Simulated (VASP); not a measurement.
Output of a VASP run:

File OUTCAR:
```
 ion  position               nearest neighbor table
   1  0.000  0.000  0.000-   2 3.60   2 3.60   2 3.60   2 3.60   2 3.60   2 3.60
   2  0.500  0.500  0.500-   1 3.60   1 3.60   1 3.60   1 3.60   1 3.60   1 3.60
  LATTYP: Found a face centered cubic cell.
 ALAT       =     7.1928000000
 Subroutine PRICEL returns:
 Original cell was already a primitive cell.
 Subroutine GETGRP returns: Found 48 space group operations
The static configuration has the point symmetry O_h .
The dynamic configuration has the point symmetry O_h .
 Subroutine INISYM returns: Found 48 space group operations
 Subroutine IBZKPT returns following result:
 Found     16 irreducible k-points:

 Following reciprocal coordinates:
            Coordinates               Weight
  0.000000  0.000000  0.000000      1.000000
  0.166667  0.000000  0.000000      8.000000
  0.333333  0.000000  0.000000      8.000000
  0.500000  0.000000  0.000000      4.000000
  0.166667  0.166667  0.000000      6.000000
  0.333333  0.166667  0.000000     24.000000
  0.500000  0.166667  0.000000     24.000000
 -0.333333  0.166667  0.000000     24.000000
 -0.166667  0.166667  0.000000     12.000000
  0.333333  0.333333  0.000000      6.000000
  0.500000  0.333333  0.000000     24.000000
 -0.333333  0.333333  0.000000     12.000000
  0.500000  0.500000  0.000000      3.000000
  0.500000  0.333333  0.166667     24.000000
 -0.333333  0.333333  0.166667     24.000000
 -0.333333  0.500000  0.166667     12.000000
   k-points           NKPTS =     16   k-points in BZ     NKDIM =     16   number of bands    NBANDS=     12
   number of dos      NEDOS =    301   number of ions     NIONS =      2
   total plane-waves  NPLWV =  46656
   dimension x,y,z NGX =    36 NGY =   36 NGZ =   36
   dimension x,y,z NGXF=    72 NGYF=   72 NGZF=   72
   ions per type =               1   1
   PREC   = accura    normal or accurate (medium, high low for compatibility)
   ISTART =      0    job   : 0-new  1-cont  2-samecut
   ICHARG =      2    charge: 1-file 2-atom 10-const
   ISPIN  =      1    spin polarized calculation?
   LNONCOLLINEAR =      F non collinear calculations
   LSORBIT =      F    spin-orbit coupling
   INIWAV =      1    electr: 0-lowe 1-rand  2-diag
   ENCUT  =  400.0 eV  29.40 Ry    5.42 a.u.   8.29  8.29  8.29*2*pi/ulx,y,z
   NELM   =    100;   NELMIN=  2; NELMDL= -5     # of ELM steps
   EDIFF  = 0.1E-05   stopping-criterion for ELM
   LREAL  =      F    real-space projection
   NLSPLINE    = F    spline interpolate recip. space projectors
   LMAXMIX     =    4 max onsite mixed and CHGCAR
   VOSKOWN=      0    Vosko Wilk Nusair interpolation
   EDIFFG = -.1E-01   stopping-criterion for IOM
   NSW    =     60    number of steps for IOM
   NBLOCK =      1;   KBLOCK =     60    inner block; outer block
   IBRION =      2    ionic relax: 0-MD 1-quasi-New 2-CG
   NFREE  =      1    steps in history (QN), initial steepest desc. (CG)
   ISIF   =      3    stress and relaxation
   ISYM   =      2    0-nonsym 1-usesym 2-fastsym
   TEIN   =    0.0    initial temperature
   TEBEG  =    0.0;   TEEND  =   0.0 temperature during run
   SMASS  =  -3.00    Nose mass-parameter (am)
   PSTRESS=    0.0 pullay stress
   NELECT =      16.0000    total number of electrons
   EFERMI =   0.00;   METHOD = LEGACY
   ISMEAR =     0;   SIGMA  =   0.05  broadening in eV -4-tet -1-fermi 0-gaus
   IALGO  =     38    algorithm
   LDIAG  =      T    sub-space diagonalisation (order eigenvalues)
   IMIX   =      4    mixing-type and parameters
     AMIX     =   0.40;   BMIX     =  1.00
     AMIX_MAG =   1.60;   BMIX_MAG =  1.00
     AMIN     =   0.10
   GGA     = PS    functional components
   VOSKOWN =     0    Vosko Wilk Nusair interpolation
   LHFCALC =     F    Hartree Fock is set to
   LHFONE  =     F    Hartree Fock one center treatment
   AEXX    =    0.0000 exact exchange contribution
   IVDW    =     0    specifies the selected vdW correction
   LEPSILON=     F    determine dielectric tensor
   LRPA    =     F    only Hartree local field effects (RPA)
...
```

File OSZICAR:
```
       N       E                     dE             d eps       ncg     rms          rms(c)
DAV:   1     0.632038919553E+02    0.63204E+02   -0.57881E+03   384   0.901E+02
DAV:   2    -0.401269830448E+01   -0.67217E+02   -0.63829E+02   468   0.181E+02
DAV:   3    -0.837979901194E+01   -0.43671E+01   -0.43442E+01   540   0.418E+01
DAV:   4    -0.860815971547E+01   -0.22836E+00   -0.22815E+00   636   0.868E+00
DAV:   5    -0.861026318684E+01   -0.21035E-02   -0.21033E-02   516   0.930E-01    0.103E+01
DAV:   6    -0.842300411862E+01    0.18726E+00   -0.36401E-01   480   0.293E+00    0.626E+00
DAV:   7    -0.841325466907E+01    0.97494E-02   -0.33571E-01   584   0.309E+00    0.144E+00
DAV:   8    -0.841198540043E+01    0.12693E-02   -0.36343E-02   460   0.943E-01    0.247E-01
DAV:   9    -0.841216926482E+01   -0.18386E-03   -0.11436E-03   496   0.227E-01    0.129E-01
DAV:  10    -0.841237311929E+01   -0.20385E-03   -0.13183E-04   488   0.857E-02    0.319E-02
DAV:  11    -0.841239862421E+01   -0.25505E-04   -0.29415E-05   520   0.329E-02    0.159E-02
DAV:  12    -0.841240030008E+01   -0.16759E-05   -0.27182E-06   492   0.108E-02    0.596E-03
DAV:  13    -0.841240027629E+01    0.23793E-07   -0.36887E-07   352   0.396E-03
   1 F= -.84124003E+01 E0= -.84124003E+01  d E =-.841240E+01
       N       E                     dE             d eps       ncg     rms          rms(c)
DAV:   1    -0.133798544962E+02   -0.49675E+01   -0.10566E+02   444   0.759E+01    0.250E+01
DAV:   2    -0.978298147417E+01    0.35969E+01   -0.60671E+00   396   0.220E+01    0.573E+00
DAV:   3    -0.879287635533E+01    0.99011E+00   -0.28508E+00   680   0.103E+01    0.429E+00
DAV:   4    -0.879372397321E+01   -0.84762E-03   -0.25371E-01   700   0.317E+00    0.230E+00
DAV:   5    -0.882898266920E+01   -0.35259E-01   -0.13148E-01   632   0.198E+00    0.712E-01
DAV:   6    -0.883104430274E+01   -0.20616E-02   -0.35772E-03   460   0.521E-01    0.885E-02
DAV:   7    -0.883113410263E+01   -0.89800E-04   -0.39598E-04   632   0.127E-01    0.469E-02
DAV:   8    -0.883113152390E+01    0.25787E-05   -0.48703E-06   452   0.166E-02    0.414E-02
DAV:   9    -0.883112626668E+01    0.52572E-05   -0.93262E-06   500   0.322E-02    0.119E-02
DAV:  10    -0.883112651368E+01   -0.24700E-06   -0.46251E-06   584   0.109E-02
   2 F= -.88311265E+01 E0= -.88311265E+01  d E =-.418726E+00
       N       E                     dE             d eps       ncg     rms          rms(c)
DAV:   1    -0.886717761703E+01   -0.36051E-01   -0.78005E-01   448   0.669E+00    0.134E+00
DAV:   2    -0.884367403254E+01    0.23504E-01   -0.64067E-02   500   0.209E+00    0.671E-01
DAV:   3    -0.883445274323E+01    0.92213E-02   -0.20384E-02   648   0.942E-01    0.501E-01
DAV:   4    -0.883460437104E+01   -0.15163E-03   -0.16398E-03   688   0.253E-01    0.268E-01
DAV:   5    -0.883486884997E+01   -0.26448E-03   -0.16855E-03   636   0.223E-01    0.313E-02
DAV:   6    -0.883486577404E+01    0.30759E-05   -0.28996E-05   436   0.404E-02    0.232E-02
DAV:   7    -0.883486275907E+01    0.30150E-05   -0.72594E-06   608   0.151E-02    0.569E-03
DAV:   8    -0.883486273679E+01    0.22281E-07   -0.22451E-07   268   0.454E-03
   3 F= -.88348627E+01 E0= -.88348627E+01  d E =-.422462E+00
```

**OUTCAR**
```
------------------------ aborting loop because EDIFF is reached ----------------------------------------
  FORCE on cell =-STRESS in cart. coord.  units (eV):
  Direction    XX          YY          ZZ          XY          YZ          ZX
  --------------------------------------------------------------------------------------
  Total       -0.0135988     -0.0135988     -0.0135988     -0.0000000      0.0000000      0.0000000
  in kB       -0.3007632     -0.3007632     -0.3007632     -0.0000000      0.0000000      0.0000000
  external PRESSURE =      -0.3007632 kB  Pullay stress =       0.0000000 kB
  volume of cell :       72.44
      direct lattice vectors                 reciprocal lattice vectors
    -0.000000000  3.308656658  3.308656658    -0.151118732  0.151118732  0.151118732
     3.308656658  0.000000000  3.308656658     0.151118732 -0.151118732  0.151118732
     3.308656658  3.308656658  0.000000000     0.151118732  0.151118732 -0.151118732
 POSITION                                       TOTAL-FORCE (eV/Angst)
 -----------------------------------------------------------------------------------
     -0.00000      0.00000      0.00000         0.000000      0.000000      0.000000
      3.30866      3.30866      3.30866        -0.000000     -0.000000     -0.000000
 -----------------------------------------------------------------------------------
    total drift:                                0.000000      0.000000      0.000000
  FREE ENERGIE OF THE ION-ELECTRON SYSTEM (eV)
  ---------------------------------------------------
  free  energy   TOTEN  =        -8.8348627368 eV

  energy  without entropy=       -8.8348627368  energy(sigma->0) =       -8.83486274

 reached required accuracy - stopping structural energy minimisation
```
(Selected blocks of OUTCAR.)

POSCAR:
```
SrTe
1
    0.0000000000     3.5964000000     3.5964000000
    3.5964000000     0.0000000000     3.5964000000
    3.5964000000     3.5964000000     0.0000000000
Sr Te
1 1
Direct
  0.0000000000   0.0000000000   0.0000000000
  0.5000000000   0.5000000000   0.5000000000
```

Task: Reconstruct the remaining input files.

Result: One answer among several that fit: the input of the run itself, PBEsol GGA, plane waves, VASP's PBE PAW potentials (set 64).

### INCAR
```
# general
SYSTEM =SrTe
PREC   =Accurate
ENCUT  =400   # plane-wave cut-off (eV)
LREAL  =F
LASPH  =T   # aspherical one-centre terms

# electronic loop
EDIFF  =1E-6   # SCF stop (eV)
NELM   =100
ALGO   =Normal
LMAXMIX=4

# smearing
ISMEAR =0
SIGMA  =0.05

# functional
GGA    =PS

# ions
IBRION =2
NSW    =60   # most ionic steps
ISIF   =3   # ions, shape and volume
EDIFFG =-0.01

# output
LWAVE  =F
LCHARG =F
```

KPOINTS:
```
Automatic mesh
0
Gamma
6 6 6
0 0 0
```

POTCAR, in this order: Sr_sv Te (PBE.64 set). Program: vasp_std.

Energy and stress use the plane-wave basis of the starting cell.

The structure was generated: SrTe was put into the rock salt type (Fm-3m), which need not be its known phase. This run relaxes it. Symmetry was kept, so distortions that lower it aren't found.
